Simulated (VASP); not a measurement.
# Sn: convergence, nudged elastic band

Sn, defect, 15 atoms in the cell. PBE, nudged elastic band; PAW potentials Sn_d (PBE set). VASP 6.6.1.

Wanted: barrier within 0.02 eV.

Path: a Sn atom hops into a neighbouring Sn vacancy; Moving images: 3.

The series start from Cutoff ENCUT (eV): 250; k mesh: 3 × 3 × 3; SCF threshold EDIFF (eV): 1e-5; PREC: Normal; LREAL: no. Each series keeps the choices made before it, and each single choice may use up half of a tolerance. Times cover all steps of a run.

## Cutoff ENCUT (eV)

| Cutoff ENCUT (eV) | Barrier (eV) | Time (s) |
|---|---|---|
| 200 | 0.072 | 329 |
| 250 | 0.080 | 450 |
| 300 | 0.082 | 648 |
| 350 | 0.083 | 714 |
| 400 (reference) | 0.082 | 1016 |

Chosen: 200, the loosest value from which every tighter one stays within half of the tolerance.

## k mesh

| k mesh | Barrier (eV) | Time (s) |
|---|---|---|
| 1 × 1 × 1 | no result | 1762 |
| 2 × 2 × 2 | 0.150 | 356 |
| 3 × 3 × 3 | 0.072 | 329 |
| 4 × 4 × 4 (reference) | 0.051 | 619 |

Chosen: 4 × 4 × 4; the next looser run is off by more than half of the tolerance, so convergence isn't shown beyond this value.

## SCF threshold EDIFF (eV)

| SCF threshold EDIFF (eV) | Barrier (eV) | Time (s) |
|---|---|---|
| 0.001 | 0.053 | 461 |
| 0.0001 | 0.058 | 580 |
| 1e-5 | 0.051 | 619 |
| 1e-6 (reference) | 0.056 | 787 |

Chosen: 0.001.

## PREC

| PREC | Barrier (eV) | Time (s) |
|---|---|---|
| Normal | 0.053 | 461 |
| Accurate | 0.059 | 647 |

Chosen: Normal; no other choice that stays within half of the tolerance saves 30 % of the time.

## LREAL

| LREAL | Barrier (eV) | Time (s) |
|---|---|---|
| no | 0.053 | 461 |
| Auto | 0.053 | 458 |

Chosen: no.

## All choices together

| Input | Barrier (eV) | Time (s) |
|---|---|---|
| chosen settings | 0.053 | 461 |
| reference settings throughout | 0.061 | 2461 |

The chosen settings stay within the tolerance of the reference run, but the reference itself isn't shown to be converged in: k mesh.

## The input

INCAR.step1:
```
SYSTEM = Sn
ALGO = Normal
EDIFF = 0.001
EDIFFG = -0.02
ENCUT = 200
IBRION = 2
ISIF = 2
ISMEAR = 1
KPAR = 6
LASPH = .True.
LCHARG = .False.
LREAL = .False.
LWAVE = .False.
NELM = 100
NSW = 100
POTIM = 0.5
PREC = Normal
SIGMA = 0.1
```

INCAR.step3:
```
SYSTEM = Sn
ALGO = Normal
EDIFF = 0.001
EDIFFG = -0.05
ENCUT = 200
IBRION = 1
IMAGES = 3
ISMEAR = 1
KPAR = 2
LASPH = .True.
LCHARG = .False.
LREAL = .False.
LWAVE = .False.
NELM = 100
NSW = 100
POTIM = 0.3
PREC = Normal
SIGMA = 0.1
SPRING = -5
```

KPOINTS:
```
Automatic mesh
0
Gamma
  4 4 4
  0 0 0
```

00/POSCAR:
```
Sn
1.0
    0.0000000000      6.4666856000      6.4666856000
    6.4666856000      0.0000000000      6.4666856000
    6.4666856000      6.4666856000      0.0000000000
Sn
15
Direct
    0.3596946569      0.3596946569      0.8903053431
    0.3596946569      0.8903053431      0.3596946569
    0.3596946569      0.8903053431      0.8903053431
    0.8903053431      0.3596946569      0.3596946569
    0.8903053431      0.3596946569      0.8903053431
    0.8903053431      0.8903053431      0.3596946569
    0.8750000000      0.8750000000      0.8750000000
    0.2762922459      0.2762922459      0.2762922459
    0.2762922459      0.2762922459      0.6711232623
    0.2762922459      0.6711232623      0.2762922459
    0.2643354162      0.7452215279      0.7452215279
    0.6711232623      0.2762922459      0.2762922459
    0.7452215279      0.2643354162      0.7452215279
    0.7452215279      0.7452215279      0.2643354162
    0.7452215279      0.7452215279      0.7452215279
```

01/POSCAR:
```
Sn
1.0
    0.0000000000      6.4666856000      6.4666856000
    6.4666856000      0.0000000000      6.4666856000
    6.4666856000      6.4666856000      0.0000000000
Sn
15
Direct
    0.3548796024      0.3548796024      0.9040698450
    0.3548796024      0.9040698450      0.3548796024
    0.3577043441      0.8856401124      0.8856401124
    0.9040698450      0.3548796024      0.3548796024
    0.8856401124      0.3577043441      0.8856401124
    0.8856401124      0.8856401124      0.3577043441
    0.8741611051      0.8741611051      0.8741611051
    0.2923277941      0.2923277941      0.2923277941
    0.2714717491      0.2714717491      0.6849232154
    0.2714717491      0.6849232154      0.2714717491
    0.2625041268      0.7404969146      0.7404969146
    0.6849232154      0.2714717491      0.2714717491
    0.7404969146      0.2625041268      0.7404969146
    0.7404969146      0.7404969146      0.2625041268
    0.7443328126      0.7443328126      0.7443328126
```

02/POSCAR:
```
Sn
1.0
    0.0000000000      6.4666856000      6.4666856000
    6.4666856000      0.0000000000      6.4666856000
    6.4666856000      6.4666856000      0.0000000000
Sn
15
Direct
    0.3500645478      0.3500645478      0.9178343469
    0.3500645478      0.9178343469      0.3500645478
    0.3557140312      0.8809748817      0.8809748817
    0.9178343469      0.3500645478      0.3500645478
    0.8809748817      0.3557140312      0.8809748817
    0.8809748817      0.8809748817      0.3557140312
    0.8733222102      0.8733222102      0.8733222102
    0.3083633423      0.3083633423      0.3083633423
    0.2666512522      0.2666512522      0.6987231686
    0.2666512522      0.6987231686      0.2666512522
    0.2606728374      0.7357723013      0.7357723013
    0.6987231686      0.2666512522      0.2666512522
    0.7357723013      0.2606728374      0.7357723013
    0.7357723013      0.7357723013      0.2606728374
    0.7434440973      0.7434440973      0.7434440973
```

03/POSCAR:
```
Sn
1.0
    0.0000000000      6.4666856000      6.4666856000
    6.4666856000      0.0000000000      6.4666856000
    6.4666856000      6.4666856000      0.0000000000
Sn
15
Direct
    0.3452494932      0.3452494932      0.9315988489
    0.3452494932      0.9315988489      0.3452494932
    0.3537237183      0.8763096511      0.8763096511
    0.9315988489      0.3452494932      0.3452494932
    0.8763096511      0.3537237183      0.8763096511
    0.8763096511      0.8763096511      0.3537237183
    0.8724833153      0.8724833153      0.8724833153
    0.3243988904      0.3243988904      0.3243988904
    0.2618307554      0.2618307554      0.7125231217
    0.2618307554      0.7125231217      0.2618307554
    0.2588415480      0.7310476881      0.7310476881
    0.7125231217      0.2618307554      0.2618307554
    0.7310476881      0.2588415480      0.7310476881
    0.7310476881      0.7310476881      0.2588415480
    0.7425553820      0.7425553820      0.7425553820
```

04/POSCAR:
```
Sn
1.0
    0.0000000000      6.4666856000      6.4666856000
    6.4666856000      0.0000000000      6.4666856000
    6.4666856000      6.4666856000      0.0000000000
Sn
15
Direct
    0.3404344386      0.3404344386      0.9453633508
    0.3404344386      0.9453633508      0.3404344386
    0.3517334054      0.8716444204      0.8716444204
    0.9453633508      0.3404344386      0.3404344386
    0.8716444204      0.3517334054      0.8716444204
    0.8716444204      0.8716444204      0.3517334054
    0.8716444204      0.8716444204      0.8716444204
    0.3404344386      0.3404344386      0.3404344386
    0.2570102586      0.2570102586      0.7263230748
    0.2570102586      0.7263230748      0.2570102586
    0.2570102586      0.7263230748      0.7263230748
    0.7263230748      0.2570102586      0.2570102586
    0.7263230748      0.2570102586      0.7263230748
    0.7263230748      0.7263230748      0.2570102586
    0.7416666667      0.7416666667      0.7416666667
```

POSCAR.step1:
```
Sn
1.0
    0.0000000000      6.4666856000      6.4666856000
    6.4666856000      0.0000000000      6.4666856000
    6.4666856000      6.4666856000      0.0000000000
Sn
15
Direct
    0.3750000000      0.3750000000      0.8750000000
    0.3750000000      0.8750000000      0.3750000000
    0.3750000000      0.8750000000      0.8750000000
    0.8750000000      0.3750000000      0.3750000000
    0.8750000000      0.3750000000      0.8750000000
    0.8750000000      0.8750000000      0.3750000000
    0.8750000000      0.8750000000      0.8750000000
    0.2500000000      0.2500000000      0.2500000000
    0.2500000000      0.2500000000      0.7500000000
    0.2500000000      0.7500000000      0.2500000000
    0.2500000000      0.7500000000      0.7500000000
    0.7500000000      0.2500000000      0.2500000000
    0.7500000000      0.2500000000      0.7500000000
    0.7500000000      0.7500000000      0.2500000000
    0.7500000000      0.7500000000      0.7500000000
```

POSCAR.step2:
```
Sn
1.0
    0.0000000000      6.4666856000      6.4666856000
    6.4666856000      0.0000000000      6.4666856000
    6.4666856000      6.4666856000      0.0000000000
Sn
15
Direct
    0.3750000000      0.3750000000      0.8750000000
    0.3750000000      0.8750000000      0.3750000000
    0.3750000000      0.8750000000      0.8750000000
    0.8750000000      0.3750000000      0.3750000000
    0.8750000000      0.3750000000      0.8750000000
    0.8750000000      0.8750000000      0.3750000000
    0.8750000000      0.8750000000      0.8750000000
    0.3750000000      0.3750000000      0.3750000000
    0.2500000000      0.2500000000      0.7500000000
    0.2500000000      0.7500000000      0.2500000000
    0.2500000000      0.7500000000      0.7500000000
    0.7500000000      0.2500000000      0.2500000000
    0.7500000000      0.2500000000      0.7500000000
    0.7500000000      0.7500000000      0.2500000000
    0.7500000000      0.7500000000      0.7500000000
```

Commands (each step's output is kept before the next begins):
```
cat potpaw_PBE.64/Sn_d/POTCAR > POTCAR
cp INCAR.step1 INCAR
cp POSCAR.step1 POSCAR
mpirun -np 6 vasp_std > vasp.out
cp POSCAR.step2 POSCAR
mpirun -np 6 vasp_std > vasp.out
# 00 and 04 hold the relaxed ends; the images between are interpolated (pair-distance (IDPP))
cp INCAR.step3 INCAR
mpirun -np 6 vasp_std > vasp.out
```

Limits: the cell holds 15 atoms, so the vacancy or interstitial meets its own images and the barrier isn't that of a lone defect; the middle image stays on the straight, symmetric line between the sites; a way around it wasn't tried.

The chosen input took VASP 6.6.1 461 s on 6 cores (AMD EPYC 7R13 (Zen 3)), a shared host.
